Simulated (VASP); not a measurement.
VASP runs on LiCl (space group Fm-3m) share one base input (HSE06 screened hybrid, plane waves, VASP's PBE PAW potentials (set 64)) and change the settings named in each case.

INCAR:
```
ISIF=2
SYSTEM=LiCl
EDIFF=1E-6   # SCF stop (eV)
PREC=Accurate
LREAL=.FALSE.
ISYM=3
LHFCALC=.TRUE.
ALGO=Normal   # blocked Davidson
SIGMA=0.01
AEXX=0.25
LASPH=.TRUE.
GGA=PE
PRECFOCK=Fast
LCHARG=.FALSE.
LWAVE=.FALSE.
HFSCREEN=0.2
ISMEAR=0   # Gaussian
NELM=100   # most electronic steps
ENCUT=400   # plane-wave cut-off (eV)
```

**KPOINTS**
```
Automatic mesh
0
Gamma
9 9 9
0 0 0
```

### POSCAR
```
LiCl
3.5587910
  0.0000000000   0.7071067112   0.7071067112
  0.7071067112   0.0000000000   0.7071067112
  0.7071067112   0.7071067112   0.0000000000
Li Cl
1 1
Direct
  0.0000000000   0.0000000000   0.0000000000
  0.5000000000   0.5000000000   0.5000000000
```

POTCAR, in this order: Li_sv Cl (PBE.64 set). Program: vasp_std.

```
change                                                                           E(σ→0) (eV/atom)  pressure (GPa)
-------------------------------------------------------------------------------  ----------------  --------------
base run                                                                                  -4.2584            0.73
AEXX removed, HFSCREEN removed, ISYM removed, LHFCALC removed, PRECFOCK removed           -3.7058            1.34
HFRCUT = -1, HFSCREEN removed                                                             -4.5105            0.64
KPOINTS 5×5×5 Γ-centred mesh                                                              -4.2579            0.76
KPOINTS 6×6×6 Γ-centred mesh                                                              -4.2584            0.74
KPOINTS 8×8×8 Γ-centred mesh                                                              -4.2585            0.74
KPOINTS 11×11×11 Γ-centred mesh                                                           -4.2584            0.73
ENCUT = 320                                                                               -4.4255             ___
ENCUT = 460                                                                               -4.2376             ___
EDIFF = 1E-06                                                                             -4.2584            0.73
```

**Question.** What belongs in the gaps?

**Answer.** 
- ENCUT = 460, pressure (GPa): 1.51
- ENCUT = 320, pressure (GPa): -1.19

Energies of different potentials or functionals have different zeros.  The base run's pressure lies -0.78 GPa from that at 460 eV, through Pulay stress. It still climbs steeply with the cutoff, so 460 eV isn't shown to be converged either, and the pressures at 400 eV aren't converged values.

Left out are runs that ran out of time, are held back, or changed the cell or the kind of run, fixed moments of cells without a moment, rows past the twelfth, gaps on odd meshes, pressures of charged cells and columns that move by less than the noise.

The structure comes from a computed database's LiCl entry; how it stands against other phases isn't given here. The cell was not relaxed at this level, its lattice was scaled by up to 2.5 %.
